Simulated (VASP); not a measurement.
Computed with r2SCAN meta-GGA, VASP's PBE PAW potentials (set 64) (plane waves; VASP).

VASP input:

File KPOINTS:
```
Regular mesh
0
G
  4 4 5
```

POSCAR:
```
WO3
1
    5.3347813486     0.0000000000     0.0000000000
    0.0000000000     5.3347813486    -0.0000000000
   -0.0000000000     0.0000000000     3.9196065298
W O
2 6
Direct
  0.5000000000   1.0000000000   0.9395648363
  1.0000000000   0.5000000000   0.0604351637
  0.5000000000   0.0000000000   0.4879437895
  0.0000000000   0.5000000000   0.5120562105
  0.2500000000   0.2500000000   0.0000000000
  0.2500000000   0.7500000000   0.0000000000
  0.7500000000   0.7500000000   0.0000000000
  0.7500000000   0.2500000000   0.0000000000
```

**INCAR**
```
# general
SYSTEM  = WO3
PREC    = Accurate
ENCUT   = 520
LREAL   = .FALSE.
LASPH   = .TRUE.

# electronic loop
EDIFF   = 1E-6
NELM    = 100
ALGO    = Normal
LMAXMIX = 6
LMIXTAU = .TRUE.

# smearing
ISMEAR  = 0
SIGMA   = 0.05

# functional
METAGGA = R2SCAN

# ions
IBRION  = 2
NSW     = 60
ISIF    = 3
EDIFFG  = -0.02

# output
LWAVE   = .FALSE.
LCHARG  = .FALSE.
```

POTCAR, in this order: W_sv O (PBE.64 set). Program: vasp_std.

The resulting files:

### OUTCAR
```
 ion  position               nearest neighbor table
   1  0.500  0.000  0.940-   3 1.77   5 1.90   6 1.90   7 1.90   8 1.90   3 2.15
   2  0.000  0.500  0.060-   4 1.77   5 1.90   6 1.90   7 1.90   8 1.90   4 2.15
   3  0.500  0.000  0.488-   1 1.77   1 2.15
   4  0.000  0.500  0.512-   2 1.77   2 2.15
   5  0.250  0.250  0.000-   1 1.90   2 1.90
   6  0.250  0.750  0.000-   1 1.90   2 1.90
   7  0.750  0.750  0.000-   1 1.90   2 1.90
   8  0.750  0.250  0.000-   1 1.90   2 1.90
  LATTYP: Found a simple tetragonal cell.
 ALAT       =     5.3347813486
 C/A-ratio  =     0.7347267439
 Subroutine PRICEL returns:
 Original cell was already a primitive cell.
 Subroutine GETGRP returns: Found 16 space group operations
The static configuration has the point symmetry D_2d.
 The point group associated with its full space group is D_4h.
The dynamic configuration has the point symmetry D_2d.
 Subroutine INISYM returns: Found 16 space group operations
 Subroutine IBZKPT returns following result:
 Found     18 irreducible k-points:

 Following reciprocal coordinates:
            Coordinates               Weight
  0.000000  0.000000  0.000000      1.000000
  0.250000  0.000000  0.000000      4.000000
  0.500000  0.000000  0.000000      2.000000
  0.250000  0.250000  0.000000      4.000000
  0.500000  0.250000  0.000000      4.000000
  0.500000  0.500000  0.000000      1.000000
  0.000000  0.000000  0.200000      2.000000
  0.250000  0.000000  0.200000      8.000000
  0.500000  0.000000  0.200000      4.000000
  0.250000  0.250000  0.200000      8.000000
  0.500000  0.250000  0.200000      8.000000
  0.500000  0.500000  0.200000      2.000000
  0.000000  0.000000  0.400000      2.000000
  0.250000  0.000000  0.400000      8.000000
  0.500000  0.000000  0.400000      4.000000
  0.250000  0.250000  0.400000      8.000000
  0.500000  0.250000  0.400000      8.000000
  0.500000  0.500000  0.400000      2.000000
   k-points           NKPTS =     18   k-points in BZ     NKDIM =     18   number of bands    NBANDS=     38
   number of dos      NEDOS =    301   number of ions     NIONS =      8
   total plane-waves  NPLWV =  48000
   dimension x,y,z NGX =    40 NGY =   40 NGZ =   30
   dimension x,y,z NGXF=    80 NGYF=   80 NGZF=   60
   ions per type =               2   6
   PREC   = accura    normal or accurate (medium, high low for compatibility)
   ISTART =      0    job   : 0-new  1-cont  2-samecut
   ICHARG =      2    charge: 1-file 2-atom 10-const
   ISPIN  =      1    spin polarized calculation?
   LNONCOLLINEAR =      F non collinear calculations
   LSORBIT =      F    spin-orbit coupling
   INIWAV =      1    electr: 0-lowe 1-rand  2-diag
   ENCUT  =  520.0 eV  38.22 Ry    6.18 a.u.   9.92  9.92  7.29*2*pi/ulx,y,z
   NELM   =    100;   NELMIN=  2; NELMDL= -5     # of ELM steps
   EDIFF  = 0.1E-05   stopping-criterion for ELM
   LREAL  =      F    real-space projection
   NLSPLINE    = F    spline interpolate recip. space projectors
   LMAXMIX     =    6 max onsite mixed and CHGCAR
   VOSKOWN=      0    Vosko Wilk Nusair interpolation
   EDIFFG = -.2E-01   stopping-criterion for IOM
   NSW    =     60    number of steps for IOM
   NBLOCK =      1;   KBLOCK =     60    inner block; outer block
   IBRION =      2    ionic relax: 0-MD 1-quasi-New 2-CG
   NFREE  =      1    steps in history (QN), initial steepest desc. (CG)
   ISIF   =      3    stress and relaxation
   ISYM   =      2    0-nonsym 1-usesym 2-fastsym
   TEIN   =    0.0    initial temperature
   TEBEG  =    0.0;   TEEND  =   0.0 temperature during run
   SMASS  =  -3.00    Nose mass-parameter (am)
   PSTRESS=    0.0 pullay stress
   NELECT =      64.0000    total number of electrons
   EFERMI =   0.00;   METHOD = LEGACY
...
```

### OSZICAR
```
...
       N       E                     dE             d eps       ncg     rms          rms(c)
DAV:   1    -0.156686291510E+03    0.32191E-02   -0.16756E+00  1382   0.113E+01    0.969E-01
DAV:   2    -0.156701616484E+03   -0.15325E-01   -0.16781E-01  1368   0.243E+00    0.727E-01
DAV:   3    -0.156701582640E+03    0.33844E-04   -0.35699E-03  1542   0.506E-01    0.347E-01
DAV:   4    -0.156700592915E+03    0.98972E-03   -0.17434E-03  1438   0.312E-01    0.418E-02
DAV:   5    -0.156701737025E+03   -0.11441E-02   -0.75434E-04  1416   0.251E-01    0.191E-02
DAV:   6    -0.156702107971E+03   -0.37095E-03   -0.24592E-04  1398   0.133E-01    0.167E-02
DAV:   7    -0.156702279306E+03   -0.17134E-03   -0.29940E-05  1434   0.432E-02    0.769E-03
DAV:   8    -0.156702275112E+03    0.41943E-05   -0.47271E-06  1386   0.189E-02    0.194E-03
DAV:   9    -0.156702279748E+03   -0.46365E-05   -0.19296E-06  1070   0.123E-02    0.144E-03
DAV:  10    -0.156702280295E+03   -0.54633E-06   -0.52719E-07   720   0.624E-03
   3 F= -.15670228E+03 E0= -.15670228E+03  d E =-.234869E-02
       N       E                     dE             d eps       ncg     rms          rms(c)
DAV:   1    -0.156717365086E+03   -0.15085E-01   -0.10966E+00  1368   0.876E+00    0.104E+00
DAV:   2    -0.156708908928E+03    0.84562E-02   -0.92398E-02  1384   0.221E+00    0.417E-01
DAV:   3    -0.156705485411E+03    0.34235E-02   -0.96421E-03  1488   0.600E-01    0.203E-01
DAV:   4    -0.156704971923E+03    0.51349E-03   -0.17555E-03  1410   0.365E-01    0.166E-01
DAV:   5    -0.156705478771E+03   -0.50685E-03   -0.59993E-04  1428   0.191E-01    0.960E-02
DAV:   6    -0.156704827701E+03    0.65107E-03   -0.48065E-04  1388   0.172E-01    0.262E-02
DAV:   7    -0.156705532764E+03   -0.70506E-03   -0.17135E-04  1392   0.111E-01    0.106E-02
DAV:   8    -0.156705480798E+03    0.51966E-04   -0.19697E-05  1328   0.332E-02    0.515E-03
DAV:   9    -0.156705535636E+03   -0.54838E-04   -0.14734E-05  1248   0.328E-02    0.256E-03
DAV:  10    -0.156705534980E+03    0.65564E-06   -0.15588E-06   820   0.982E-03
   4 F= -.15670553E+03 E0= -.15670553E+03  d E =-.325469E-02
       N       E                     dE             d eps       ncg     rms          rms(c)
DAV:   1    -0.156711255902E+03   -0.57203E-02   -0.48536E-01  1368   0.582E+00    0.688E-01
DAV:   2    -0.156707545176E+03    0.37107E-02   -0.40738E-02  1384   0.147E+00    0.275E-01
DAV:   3    -0.156706084798E+03    0.14604E-02   -0.42525E-03  1494   0.396E-01    0.137E-01
DAV:   4    -0.156705741910E+03    0.34289E-03   -0.77005E-04  1418   0.241E-01    0.112E-01
DAV:   5    -0.156705993377E+03   -0.25147E-03   -0.26731E-04  1416   0.127E-01    0.646E-02
DAV:   6    -0.156705703098E+03    0.29028E-03   -0.20966E-04  1382   0.114E-01    0.175E-02
DAV:   7    -0.156706015069E+03   -0.31197E-03   -0.75694E-05  1392   0.739E-02    0.707E-03
DAV:   8    -0.156705990992E+03    0.24077E-04   -0.92003E-06  1322   0.229E-02    0.340E-03
DAV:   9    -0.156706015938E+03   -0.24946E-04   -0.66585E-06  1236   0.222E-02    0.173E-03
DAV:  10    -0.156706015660E+03    0.27792E-06   -0.67064E-07   702   0.656E-03
   5 F= -.15670602E+03 E0= -.15670602E+03  d E =-.373537E-02
       N       E                     dE             d eps       ncg     rms          rms(c)
DAV:   1    -0.156713419408E+03   -0.74035E-02   -0.49334E-01  1368   0.620E+00    0.112E+00
DAV:   2    -0.156707567865E+03    0.58515E-02   -0.46382E-02  1396   0.167E+00    0.541E-01
DAV:   3    -0.156704055072E+03    0.35128E-02   -0.61255E-03  1462   0.576E-01    0.126E-01
DAV:   4    -0.156704757786E+03   -0.70271E-03   -0.14148E-03  1550   0.323E-01    0.641E-02
DAV:   5    -0.156701672933E+03    0.30849E-02   -0.23708E-03  1384   0.403E-01    0.416E-02
DAV:   6    -0.156705438813E+03   -0.37659E-02   -0.14284E-03  1368   0.308E-01    0.211E-02
DAV:   7    -0.156705483347E+03   -0.44534E-04   -0.30403E-05  1500   0.480E-02    0.902E-03
DAV:   8    -0.156705470714E+03    0.12633E-04   -0.14177E-05  1268   0.233E-02    0.289E-03
DAV:   9    -0.156705486793E+03   -0.16079E-04   -0.88886E-06  1224   0.261E-02    0.237E-03
DAV:  10    -0.156705487990E+03   -0.11971E-05   -0.17627E-06   810   0.111E-02    0.127E-03
DAV:  11    -0.156705488767E+03   -0.77692E-06   -0.48580E-07   684   0.562E-03
   6 F= -.15670549E+03 E0= -.15670549E+03  d E =0.526894E-03
       N       E                     dE             d eps       ncg     rms          rms(c)
DAV:   1    -0.156709314573E+03   -0.38266E-02   -0.17787E-01  1368   0.373E+00    0.673E-01
DAV:   2    -0.156707157282E+03    0.21573E-02   -0.16671E-02  1396   0.100E+00    0.324E-01
DAV:   3    -0.156706155778E+03    0.10015E-02   -0.21877E-03  1462   0.330E-01    0.755E-02
DAV:   4    -0.156706084964E+03    0.70814E-04   -0.46174E-04  1590   0.180E-01    0.375E-02
DAV:   5    -0.156705141723E+03    0.94324E-03   -0.73838E-04  1384   0.220E-01    0.236E-02
DAV:   6    -0.156706402763E+03   -0.12610E-02   -0.38950E-04  1380   0.154E-01    0.124E-02
DAV:   7    -0.156706423390E+03   -0.20627E-04   -0.94684E-06  1356   0.277E-02    0.468E-03
DAV:   8    -0.156706425341E+03   -0.19510E-05   -0.65748E-06  1236   0.150E-02    0.158E-03
DAV:   9    -0.156706429442E+03   -0.41009E-05   -0.17382E-06   746   0.119E-02    0.114E-03
DAV:  10    -0.156706429121E+03    0.32092E-06   -0.78484E-07   684   0.671E-03
   7 F= -.15670643E+03 E0= -.15670643E+03  d E =-.413461E-03
       N       E                     dE             d eps       ncg     rms          rms(c)
DAV:   1    -0.156706324263E+03    0.10518E-03   -0.30945E-02  1458   0.186E+00    0.127E-01
DAV:   2    -0.156706602909E+03   -0.27865E-03   -0.39345E-03  1368   0.369E-01    0.431E-02
DAV:   3    -0.156706591958E+03    0.10951E-04   -0.96176E-05  1578   0.712E-02    0.144E-02
DAV:   4    -0.156706593086E+03   -0.11287E-05   -0.12018E-05  1434   0.297E-02    0.102E-02
DAV:   5    -0.156706593336E+03   -0.24927E-06   -0.71199E-06  1254   0.235E-02
   8 F= -.15670659E+03 E0= -.15670659E+03  d E =-.164215E-03
       N       E                     dE             d eps       ncg     rms          rms(c)
DAV:   1    -0.156706446087E+03    0.14700E-03   -0.20844E-02  1464   0.153E+00    0.105E-01
DAV:   2    -0.156706657860E+03   -0.21177E-03   -0.26688E-03  1368   0.305E-01    0.348E-02
DAV:   3    -0.156706654493E+03    0.33672E-05   -0.65622E-05  1578   0.554E-02    0.122E-02
DAV:   4    -0.156706655077E+03   -0.58423E-06   -0.42485E-06  1448   0.168E-02
   9 F= -.15670666E+03 E0= -.15670666E+03  d E =-.225956E-03
       N       E                     dE             d eps       ncg     rms          rms(c)
DAV:   1    -0.156706716249E+03   -0.61756E-04   -0.82850E-03  1368   0.666E-01    0.455E-02
DAV:   2    -0.156706728416E+03   -0.12167E-04   -0.34061E-04  1368   0.110E-01    0.270E-02
DAV:   3    -0.156706724134E+03    0.42823E-05   -0.15476E-05  1570   0.303E-02    0.996E-03
DAV:   4    -0.156706722322E+03    0.18114E-05   -0.87288E-06  1386   0.253E-02    0.240E-03
DAV:   5    -0.156706727664E+03   -0.53413E-05   -0.21680E-06  1040   0.135E-02    0.113E-03
DAV:   6    -0.156706727798E+03   -0.13468E-06   -0.17773E-07   684   0.317E-03
  10 F= -.15670673E+03 E0= -.15670673E+03  d E =-.727212E-04
       N       E                     dE             d eps       ncg     rms          rms(c)
DAV:   1    -0.156706741201E+03   -0.13538E-04   -0.18716E-02  1368   0.100E+00    0.651E-02
DAV:   2    -0.156706773894E+03   -0.32692E-04   -0.77501E-04  1368   0.165E-01    0.380E-02
DAV:   3    -0.156706766732E+03    0.71614E-05   -0.32735E-05  1588   0.418E-02    0.138E-02
DAV:   4    -0.156706763447E+03    0.32852E-05   -0.13845E-05  1386   0.315E-02    0.323E-03
DAV:   5    -0.156706771724E+03   -0.82766E-05   -0.37707E-06  1236   0.177E-02    0.162E-03
DAV:   6    -0.156706772175E+03   -0.45197E-06   -0.35693E-07   696   0.461E-03
  11 F= -.15670677E+03 E0= -.15670677E+03  d E =-.117098E-03
```

### OUTCAR
```
------------------------ aborting loop because EDIFF is reached ----------------------------------------
  FORCE on cell =-STRESS in cart. coord.  units (eV):
  Direction    XX          YY          ZZ          XY          YZ          ZX
  --------------------------------------------------------------------------------------
  Total        0.0000776      0.0000776     -0.0119244      0.0000000      0.0000000      0.0000000
  in kB        0.0011096      0.0011096     -0.1704224      0.0000000      0.0000000      0.0000000
  external PRESSURE =      -0.0560677 kB  Pullay stress =       0.0000000 kB
  volume of cell :      112.10
      direct lattice vectors                 reciprocal lattice vectors
     5.326894986  0.000000000 -0.000000000     0.187726622  0.000000000  0.000000000
     0.000000000  5.326894986  0.000000000     0.000000000  0.187726622  0.000000000
    -0.000000000  0.000000000  3.950678301     0.000000000  0.000000000  0.253121091
 POSITION                                       TOTAL-FORCE (eV/Angst)
 -----------------------------------------------------------------------------------
      2.66345      0.00000      3.69323         0.000000     -0.000000     -0.011926
     -0.00000      2.66345      0.25745        -0.000000      0.000000      0.011926
      2.66345      0.00000      1.93592        -0.000000     -0.000000      0.002266
     -0.00000      2.66345      2.01476         0.000000     -0.000000     -0.002266
      1.33172      1.33172     -0.00000         0.000000     -0.000000      0.000000
      1.33172      3.99517     -0.00000        -0.000000     -0.000000      0.000000
      3.99517      3.99517     -0.00000        -0.000000      0.000000     -0.000000
      3.99517      1.33172     -0.00000         0.000000     -0.000000      0.000000
 -----------------------------------------------------------------------------------
    total drift:                               -0.000000      0.000000     -0.000000
  FREE ENERGIE OF THE ION-ELECTRON SYSTEM (eV)
  ---------------------------------------------------
  free  energy   TOTEN  =      -156.7067721755 eV

  energy  without entropy=     -156.7067721755  energy(sigma->0) =     -156.70677218

 reached required accuracy - stopping structural energy minimisation
```
(Selected blocks of OUTCAR.)

CONTCAR:
```
WO3
   1.00000000000000
     5.3268949861070940    0.0000000000000000   -0.0000000000000000
     0.0000000000000000    5.3268949861070940    0.0000000000000000
    -0.0000000000000000    0.0000000000000000    3.9506783013243028
  W               O
     2     6
Direct
     0.5000000000000000    0.0000000000000000    0.9348347728427121
     0.0000000000000000    0.5000000000000000    0.0651652271572878
     0.5000000000000000    0.0000000000000000    0.4900215219048993
     0.0000000000000000    0.5000000000000000    0.5099784780951007
     0.2500000000000000    0.2500000000000000    0.0000000000000000
     0.2500000000000000    0.7500000000000000    0.0000000000000000
     0.7500000000000000    0.7500000000000000    0.0000000000000000
     0.7500000000000000    0.2500000000000000    0.0000000000000000
```

The structure comes from a computed database's WO3 entry (P4/nmm); how it stands against other phases isn't given here. This run relaxes it. Symmetry was kept, so distortions that lower it aren't found. The start is the result of an earlier pass.
